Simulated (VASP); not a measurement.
Data:

```
CeIr5
1.0
    5.21956     0.00000     0.00000
   -2.60978     4.52028     0.00000
    0.00000     0.00000     4.29264
Ir Ce
5 1
Direct
  0.33333   0.66667   0.00000
  0.66667   0.33333   0.00000
  0.50000   0.00000   0.50000
  0.50000   0.50000   0.50000
  0.00000   0.50000   0.50000
  0.00000   0.00000   0.00000
```

The numbers are results of LDA (Ceperley-Alder, Perdew-Zunger), VASP's LDA PAW potentials (set 64) (plane waves; VASP), not measurements. Numerical set-up: 400 eV cut-off, 8×8×8 Γ-centred mesh, tetrahedra with Blöchl corrections, potentials Ir Ce.

Unless said otherwise, spin-orbit coupling is left out, though it shifts the bands of the heavy elements here.

Tabulate the total density of states (states/eV per cell) against energy (eV; zero at the valence-band maximum or, without a gap, the Fermi level).

```tsv
E (eV)	DOS (states/eV)
-9.93	0.00
-9.59	0.14
-9.25	0.31
-8.91	0.46
-8.56	0.65
-8.31	0.92
-7.96	1.24
-7.62	1.12
-7.28	1.58
-6.94	4.58
-6.59	1.33
-6.25	1.85
-5.91	5.21
-5.57	5.18
-5.22	7.71
-4.97	8.52
-4.63	9.04
-4.28	8.35
-3.94	7.55
-3.60	7.82
-3.26	5.34
-2.91	6.35
-2.57	6.36
-2.23	6.66
-1.89	6.26
-1.63	6.87
-1.29	4.24
-0.94	11.6
-0.60	12.6
-0.26	9.21
0.08	7.48
0.42	6.61
```
The table stops at 0.42 eV because the run's 34 bands don't hold all the empty states higher up.
Within 2 eV below the Fermi level the largest weight inside VASP's projection spheres is Ir d.

The structure comes from a measured CeIr5 entry (P6/mmm) of the Crystallography Open Database, whose conditions weren't checked. It was relaxed first. The run is not spin-polarised, so no magnetic state was tried. The electron count is odd and the run is not spin-polarised, which forces a metal.
